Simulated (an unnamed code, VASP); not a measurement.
# Al (Al wire along [100], 37 atoms a period) in two plane-wave programs

Wanted: the spread between two codes on one cell, functional and k mesh. Of the first pair: The structure shown is the start of the unnamed-code relaxation below; VASP solves that cell, so the two are compared at the walk's first step.

Main program and level: unnamed code; plane waves, with VASP 6.6.1 beside it; PBE.

### 1. The structure

The cell holds 37 atoms: 37 Al. Cell: a = 18.920 Å, b = 18.920 Å, c = 4.040 Å, α = 90.0°, β = 90.0°, γ = 90.0°. Vacuum lies along a and b. The structure's axis is c.

### 2. The unnamed code: relaxation, PBE

The unnamed code runs on its PAW soft_1 files.

The two programs are compared at the cell with which this relaxation starts, whose forces are those of its first step.

The input, input.yaml:

```yaml
crystal:
  lattice:
    - [18.92, 0.0, 0.0]
    - [0.0, 18.92, 0.0]
    - [0.0, 0.0, 4.04]
  atoms:
    - { symbol: Al, position: [0.179704017, 0.393234672, 0.0] }
    - { symbol: Al, position: [0.179704017, 0.606765328, 0.0] }
    - { symbol: Al, position: [0.286469345, 0.286469345, 0.0] }
    - { symbol: Al, position: [0.286469345, 0.5, 0.0] }
    - { symbol: Al, position: [0.286469345, 0.713530655, 0.0] }
    - { symbol: Al, position: [0.393234672, 0.179704017, 0.0] }
    - { symbol: Al, position: [0.393234672, 0.393234672, 0.0] }
    - { symbol: Al, position: [0.393234672, 0.606765328, 0.0] }
    - { symbol: Al, position: [0.393234672, 0.820295983, 0.0] }
    - { symbol: Al, position: [0.5, 0.286469345, 0.0] }
    - { symbol: Al, position: [0.5, 0.5, 0.0] }
    - { symbol: Al, position: [0.5, 0.713530655, 0.0] }
    - { symbol: Al, position: [0.606765328, 0.179704017, 0.0] }
    - { symbol: Al, position: [0.606765328, 0.393234672, 0.0] }
    - { symbol: Al, position: [0.606765328, 0.606765328, 0.0] }
    - { symbol: Al, position: [0.606765328, 0.820295983, 0.0] }
    - { symbol: Al, position: [0.713530655, 0.286469345, 0.0] }
    - { symbol: Al, position: [0.713530655, 0.5, 0.0] }
    - { symbol: Al, position: [0.713530655, 0.713530655, 0.0] }
    - { symbol: Al, position: [0.820295983, 0.393234672, 0.0] }
    - { symbol: Al, position: [0.820295983, 0.606765328, 0.0] }
    - { symbol: Al, position: [0.179704017, 0.5, 0.5] }
    - { symbol: Al, position: [0.286469345, 0.393234672, 0.5] }
    - { symbol: Al, position: [0.286469345, 0.606765328, 0.5] }
    - { symbol: Al, position: [0.393234672, 0.286469345, 0.5] }
    - { symbol: Al, position: [0.393234672, 0.5, 0.5] }
    - { symbol: Al, position: [0.393234672, 0.713530655, 0.5] }
    - { symbol: Al, position: [0.5, 0.179704017, 0.5] }
    - { symbol: Al, position: [0.5, 0.393234672, 0.5] }
    - { symbol: Al, position: [0.5, 0.606765328, 0.5] }
    - { symbol: Al, position: [0.5, 0.820295983, 0.5] }
    - { symbol: Al, position: [0.606765328, 0.286469345, 0.5] }
    - { symbol: Al, position: [0.606765328, 0.5, 0.5] }
    - { symbol: Al, position: [0.606765328, 0.713530655, 0.5] }
    - { symbol: Al, position: [0.713530655, 0.393234672, 0.5] }
    - { symbol: Al, position: [0.713530655, 0.606765328, 0.5] }
    - { symbol: Al, position: [0.820295983, 0.5, 0.5] }
kpoints:
  mp_grid: { grid: [1, 1, 20] }
scf:
  occupations: { method: fermi_dirac, width: 0.05 }
hamiltonian:
  xc: pbe
  pseudopotentials: { kind: paw, paw: { folder: soft_1 } }
relax:
  cell: { fix: [a, b, alpha, beta, gamma] }
  max_steps: 45
  f_tol: 0.03
```

Run with:

```bash
$ dft run input.yaml --threads 16 --pin off --max-ram 61440MiB --backend cuda --events-out ev --progress --plain --runs-dir out --max-vram 78GiB
```

Numbers of over 12 decimals in the logs are rounded to 6 here.

The log of the run:

```text
Engine: dft, aarch64-unknown-linux-gnu
Pseudopotentials: kind: paw
Pseudopotential: Al, paw, valence charge 3, recommended cutoff 420 eV (normal), soft_1/Al.paw
Functional definition: PBE
  parameter kappa = 0.804
  parameter beta = 0.066725
  exchange = pbe_x(kappa = kappa, mu = beta*pi^2/3)
  correlation = pbe_c(beta = beta)
[...]
Crystal: 37 atoms, lattice volume = 1446.184 Å³
Basis set: ecut = 420 eV, 28337 PW (Γ), exchange–correlation on 256×256×60 points (8 copies of the dense FFT grid, shifted against one another)
Bands: 93, of which v1, the nominal top of the filled ones, is band 56 counted from 1 (55 counted from 0)
Symmetry: 16 space group operations
Space group: P4/mmm (ITA 123), of the structure as read, at distance tolerance 1.1e-4 Å
k-points: 11 of 20
Non-local potential: Al, projectors of the file, l = 0: 2, l = 1: 2, l = 2: 1
PAW form: soft (Blöchl's): semilocal exchange-correlation on the pseudo side does not see the compensation charge
PAW one-centre angular grid: Al, 110 points (default); XC on 64 Gauss nodes
Initial density: superposition of atomic densities (neutral atoms: chi_scale 0, normalization atom)
Initial wavefunctions: pseudopotential atomic-orbital guess
[...]
Functional: x = pbe(κ = 0.804, μ = 0.219515), c = pbe(β = 0.066725)
SCF iter   1: F=—  HF=-19883.669385 eV  |F-HF|=—  |Δ(HF+E_count)|=         —  Δρ=2.00e-2  dr2=8.13e1  ethr=3.10e-3  ⟨swp⟩=8.1  Hψ=5655  notcnv=0  defer=75
preconditioner: auto → LDOS  [metal: Δε(μ)=0.003 eV  Ē_g=6.240 eV  σ=0.050 eV  W_gap=0.02  n_scr=130 (ndim 8)  ℏωp=10.3 eV  f_vac=0.350  D(μ)=18.45/eV (n_scr^D=68)  β→1.0]
SCF iter   2: F=—  HF=-19876.147164 eV  |F-HF|=—  |Δ(HF+E_count)|=    7.52e0  Δρ=9.51e-3  dr2=3.61e0  ethr=3.10e-3  ⟨swp⟩=4.3  Hψ=2654  notcnv=0  defer=190
[...]
SCF iter   9: F=-19875.942487 eV  HF=-19875.942487 eV  |F-HF|=3.20e-10  |Δ(HF+E_count)|=   2.70e-8  Δρ=4.53e-7  dr2=6.81e-9  ethr=9.01e-11  ⟨swp⟩=4.8  Hψ=3130  notcnv=0
SCF 1 converged in 9 iterations: F = -19875.942487 eV  dr2 = 6.81e-9
  greatest PAW one-centre occupation: 0.504 electrons in one spin orbital (limit 2), on the Al atom at site 19 (counted from 0), in its partial waves of l = 0
relax step   1: F+E_penalty+E_count = -19875.94248745 eV  Δ(F+E_penalty+E_count) = +0.000e0 eV  max|allowed force component| = 2.245e-1 eV/Å  Δτ_max = 0.0000 Å  P = -0.961 GPa  Ω = 1446.184 Å³  fix = [a, b, alpha, beta, gamma]  reactions: a -0.695, b -0.695 GPa  (9 SCF iters, dr2 threshold 1.00e-7 eV, accepted)
[...]
relax step   2: F+E_penalty+E_count = -19876.21126434 eV  Δ(F+E_penalty+E_count) = -2.688e-1 eV  max|allowed force component| = 7.435e-2 eV/Å  Δτ_max = 0.0801 Å  P = +0.316 GPa  Ω = 1404.868 Å³  energy of the carried Pulay correction = +3.855e-3 eV  fix = [a, b, alpha, beta, gamma]  reactions: a +0.263, b +0.263 GPa  (6 SCF iters, dr2 threshold 3.70e-6 eV, accepted)
[...]
relax step   3: F+E_penalty+E_count = -19876.23161270 eV  Δ(F+E_penalty+E_count) = -2.035e-2 eV  max|allowed force component| = 1.311e-2 eV/Å  Δτ_max = 0.0244 Å  P = -0.007 GPa  Ω = 1413.543 Å³  energy of the carried Pulay correction = +3.036e-3 eV  fix = [a, b, alpha, beta, gamma]  reactions: a +0.015, b +0.015 GPa  (6 SCF iters, dr2 threshold 4.47e-7 eV, accepted)
[...]
relax step   4: F+E_penalty+E_count = -19876.23220026 eV  Δ(F+E_penalty+E_count) = -5.876e-4 eV  max|allowed force component| = 3.506e-3 eV/Å  Δτ_max = 0.0058 Å  P = +0.010 GPa  Ω = 1412.312 Å³  energy of the carried Pulay correction = +3.152e-3 eV  fix = [a, b, alpha, beta, gamma]  reactions: a +0.009, b +0.009 GPa  (6 SCF iters, dr2 threshold 6.66e-9 eV, accepted)
[...]
relax step   5: F+E_penalty+E_count = -19876.22960765 eV  Δ(F+E_penalty+E_count) = +2.593e-3 eV  max|allowed force component| = 3.496e-3 eV/Å  Δτ_max = 0.0000 Å  P = +0.006 GPa  Ω = 1412.312 Å³  fix = [a, b, alpha, beta, gamma]  reactions: a +0.007, b +0.007 GPa  stress off target by 5.95e-3 GPa on what of the cell is left free  SCF on the basis re-selected at this cell (its energy is not comparable with the rows above)  (5 SCF iters)
[...]
SCF converged after 5 iterations
[...]
k-point 10: bands = [... 52 lower, 0.1150, 0.3078, 0.4195, 0.7030, 0.8620, 0.8620, 1.1779, 1.2117, ... 2 higher]
--- Relaxed structure (4 steps of the walk, 4 accepted, 1 SCFs on fresh bases) ---
  F+E_penalty+E_count = -19876.22960765 eV   max|allowed force component| = 3.496e-3 eV/Å   (the final SCF, on the basis selected at the relaxed cell)
  cell:  # Å, volume = 1412.3119 Å³
    - [18.92, 0, 0]
    - [0, 18.92, 0]
    - [0, 0, 3.945376]
  atoms:
    - { symbol: Al, position: [0.183502, 0.394421, 0] }
    - { symbol: Al, position: [0.183502, 0.605579, 0] }
    - { symbol: Al, position: [0.287078, 0.287078, 0] }
    - { symbol: Al, position: [0.287204, 0.5, 0] }
    - { symbol: Al, position: [0.287078, 0.712922, 0] }
    - { symbol: Al, position: [0.394421, 0.183502, 0] }
    - { symbol: Al, position: [0.393561, 0.393561, 0] }
    - { symbol: Al, position: [0.393561, 0.606439, 0] }
    - { symbol: Al, position: [0.394421, 0.816498, 0] }
    - { symbol: Al, position: [0.5, 0.287204, 0] }
    - { symbol: Al, position: [0.5, 0.5, 0] }
    - { symbol: Al, position: [0.5, 0.712796, 0] }
    - { symbol: Al, position: [0.605579, 0.183502, 0] }
    - { symbol: Al, position: [0.606439, 0.393561, 0] }
    - { symbol: Al, position: [0.606439, 0.606439, 0] }
    - { symbol: Al, position: [0.605579, 0.816498, 0] }
    - { symbol: Al, position: [0.712922, 0.287078, 0] }
    - { symbol: Al, position: [0.712796, 0.5, 0] }
    - { symbol: Al, position: [0.712922, 0.712922, 0] }
    - { symbol: Al, position: [0.816498, 0.394421, 0] }
    - { symbol: Al, position: [0.816498, 0.605579, 0] }
    - { symbol: Al, position: [0.177935, 0.5, 0.500000] }
    - { symbol: Al, position: [0.287464, 0.392018, 0.500000] }
    - { symbol: Al, position: [0.287464, 0.607982, 0.500000] }
[...]
- { symbol: Al, position: [0.5, 0.607070, 0.500000] }
    - { symbol: Al, position: [0.5, 0.822065, 0.500000] }
    - { symbol: Al, position: [0.607982, 0.287464, 0.500000] }
    - { symbol: Al, position: [0.607070, 0.5, 0.500000] }
    - { symbol: Al, position: [0.607982, 0.712536, 0.500000] }
    - { symbol: Al, position: [0.712536, 0.392018, 0.500000] }
    - { symbol: Al, position: [0.712536, 0.607982, 0.500000] }
    - { symbol: Al, position: [0.822065, 0.5, 0.500000] }
```

The job ended after 8.2 s (1 × NVIDIA GB200 (shared by up to 2 runs) with 16 threads of Arm Neoverse V2, shared host; peak memory 1.3 GiB).

The column dr2 measures how far the density is from self-consistency, as an energy; F and HF (Harris–Foulkes) agree once it is small.

### 3. VASP: single point, PBE, start cell, pair 1

The same cell, functional, mesh and smearing now go to VASP, with its own data sets.

Lines of VASP's logs that name or quote its potential files are left out.

The input, INCAR:

```
SYSTEM = Al
PREC = Accurate
ENCUT = 400
EDIFF = 1E-06
NELM = 120
ISMEAR = -1
SIGMA = 0.05
LREAL = Auto
ALGO = Normal
GGA = PE
NBANDS = 84
LORBIT = 11
LWAVE = .FALSE.
LCHARG = .FALSE.
ISIF = 2
LASPH = .TRUE.
GGA_COMPAT = .FALSE.
KPAR = 4
```

The input, POSCAR:

```
Al
1.0
   18.9200000000      0.0000000000      0.0000000000
    0.0000000000     18.9200000000      0.0000000000
    0.0000000000      0.0000000000      4.0400000000
Al
37
Direct
    0.1797040169      0.3932346723      0.0000000000
    0.1797040169      0.6067653277      0.0000000000
    0.2864693446      0.2864693446      0.0000000000
    0.2864693446      0.5000000000      0.0000000000
    0.2864693446      0.7135306554      0.0000000000
    0.3932346723      0.1797040169      0.0000000000
    0.3932346723      0.3932346723      0.0000000000
    0.3932346723      0.6067653277      0.0000000000
    0.3932346723      0.8202959831      0.0000000000
    0.5000000000      0.2864693446      0.0000000000
    0.5000000000      0.5000000000      0.0000000000
    0.5000000000      0.7135306554      0.0000000000
    0.6067653277      0.1797040169      0.0000000000
    0.6067653277      0.3932346723      0.0000000000
    0.6067653277      0.6067653277      0.0000000000
    0.6067653277      0.8202959831      0.0000000000
    0.7135306554      0.2864693446      0.0000000000
    0.7135306554      0.5000000000      0.0000000000
    0.7135306554      0.7135306554      0.0000000000
    0.8202959831      0.3932346723      0.0000000000
    0.8202959831      0.6067653277      0.0000000000
    0.1797040169      0.5000000000      0.5000000000
    0.2864693446      0.3932346723      0.5000000000
    0.2864693446      0.6067653277      0.5000000000
    0.3932346723      0.2864693446      0.5000000000
    0.3932346723      0.5000000000      0.5000000000
    0.3932346723      0.7135306554      0.5000000000
    0.5000000000      0.1797040169      0.5000000000
    0.5000000000      0.3932346723      0.5000000000
    0.5000000000      0.6067653277      0.5000000000
    0.5000000000      0.8202959831      0.5000000000
    0.6067653277      0.2864693446      0.5000000000
    0.6067653277      0.5000000000      0.5000000000
    0.6067653277      0.7135306554      0.5000000000
    0.7135306554      0.3932346723      0.5000000000
    0.7135306554      0.6067653277      0.5000000000
    0.8202959831      0.5000000000      0.5000000000
```

The input, KPOINTS:

```
Automatic mesh
0
Gamma
1 1 20
0 0 0
```

Potentials, in the order of the species: Al (PBE family, release 64).

Run with:

```bash
$ mpirun -np 4 vasp_std
```

The log of the run:

```text
[banner, memory and clock lines left out]
running    4 mpi-ranks, on    1 nodes
[...]
LDA part: xc-table for (Slater+PW92), standard interpolation
 POSCAR, INCAR and KPOINTS ok, starting setup
[...]
entering main loop
       N       E                     dE             d eps       ncg     rms          rms(c)
DAV:   1     0.278908290521E+03    0.27891E+03   -0.29361E+04  1856   0.779E+02
DAV:   2    -0.108516429695E+03   -0.38742E+03   -0.36168E+03  2324   0.142E+02
DAV:   3    -0.133722725503E+03   -0.25206E+02   -0.24272E+02  2392   0.345E+01
DAV:   4    -0.134870068216E+03   -0.11473E+01   -0.11408E+01  2928   0.827E+00
[...]
DAV:  21    -0.126942405032E+03   -0.68077E-05   -0.30469E-07  1400   0.112E-03    0.589E-04
DAV:  22    -0.126942406188E+03   -0.11556E-05   -0.78992E-08  1208   0.779E-04    0.221E-04
DAV:  23    -0.126942406408E+03   -0.22039E-06   -0.38575E-08  1168   0.543E-04
   1 F= -.12694241E+03 E0= -.12687908E+03  d E =-.126649E+00
```

Parts of OUTCAR (step 3):

```text
  Total       -6.3652980     -6.3652980    -13.6115555      0.0000000      0.0000000      0.0000000
  in kB       -7.0518926     -7.0518926    -15.0797698      0.0000000      0.0000000      0.0000000
  external PRESSURE =      -9.7278517 kB  Pullay stress =       0.0000000 kB

 POSITION                                       TOTAL-FORCE (eV/Angst)
 -----------------------------------------------------------------------------------
      3.40000      7.44000      0.00000         0.225056      0.110944     -0.000000
      3.40000     11.48000      0.00000         0.225056     -0.110944      0.000000
      5.42000      5.42000      0.00000         0.116189      0.116189     -0.000000
      5.42000      9.46000      0.00000         0.024794      0.000000     -0.000000
      5.42000     13.50000      0.00000         0.116189     -0.116189     -0.000000
      7.44000      3.40000      0.00000         0.110944      0.225056      0.000000
      7.44000      7.44000      0.00000        -0.015204     -0.015204      0.000000
      7.44000     11.48000      0.00000        -0.015204      0.015204     -0.000000
      7.44000     15.52000      0.00000         0.110944     -0.225056      0.000000
      9.46000      5.42000      0.00000        -0.000000      0.024794      0.000000
      9.46000      9.46000      0.00000        -0.000000      0.000000     -0.000000
      9.46000     13.50000      0.00000        -0.000000     -0.024794     -0.000000
     11.48000      3.40000      0.00000        -0.110944      0.225056     -0.000000
     11.48000      7.44000      0.00000         0.015204     -0.015204      0.000000
[...]
-----------------------------------------------------------------------------------
    total drift:                               -0.000000     -0.000000     -0.000000

  FREE ENERGIE OF THE ION-ELECTRON SYSTEM (eV)
  ---------------------------------------------------
  free  energy   TOTEN  =      -126.9424064082 eV

  energy  without entropy=     -126.8157569364  energy(sigma->0) =     -126.87908167

[... 3 further parts left out ...]
[key lines of the parts left out:]
E-fermi :   1.0099
```

This run has no spin polarisation. Its electron count is odd, so without a moment it is a metal by construction.

### 4. Comparison

Known differences besides the potentials themselves: the cutoff is 420 eV in the unnamed code and 400 eV in VASP (PREC = Accurate, projectors in real space). Total energies have different zeros and are not compared.

Forces on 10 of the 37 atoms, those with the largest forces and the largest differences (eV/Å; atoms numbered as in POSCAR):

```csv
atom,"unnamed code x, y, z","VASP x, y, z"
Al1,"0.225, 0.111, 0.000","0.225, 0.111, 0.000"
Al2,"0.225, -0.111, 0.000","0.225, -0.111, 0.000"
Al6,"0.111, 0.225, 0.000","0.111, 0.225, 0.000"
Al7,"-0.016, -0.016, 0.000","-0.015, -0.015, 0.000"
Al8,"-0.016, 0.016, 0.000","-0.015, 0.015, 0.000"
Al9,"0.111, -0.225, 0.000","0.111, -0.225, 0.000"
Al13,"-0.111, 0.225, 0.000","-0.111, 0.225, 0.000"
Al14,"0.016, -0.016, 0.000","0.015, -0.015, 0.000"
Al16,"-0.111, -0.225, 0.000","-0.111, -0.225, 0.000"
Al21,"-0.225, -0.111, 0.000","-0.225, -0.111, 0.000"
```

The forces differ by 0.3 meV/Å r.m.s., which is 0.3 % of the r.m.s. force of 0.093 eV/Å (both taken over all components).

### 5. The unnamed code: relaxation, PBE

This run makes the geometry at which the two programs are then compared. The cell compared in this pair holds 1412.31 Å³, against 1446.18 Å³ for the pair before.

The structure compared here is the end of the unnamed-code relaxation.

This is the run of step 2 again, met here at its other cell.

(Continued in part 2 of 2.)

[Lines on the potential files, build, host, timing and source positions are cut from VASP's logs without a mark.]

[Logs are printed without paths, hosts, clocks, repeated set-up lines and the standing remarks that a program may print on its own settings, such as how far it seeks lower states.]

[Hosts, paths, dates, database ids (printed as entryN), source tags and the programs' standing remarks are cut or masked in the printed files.]

[VASP runs that did not converge can be left out without a line of their own.]
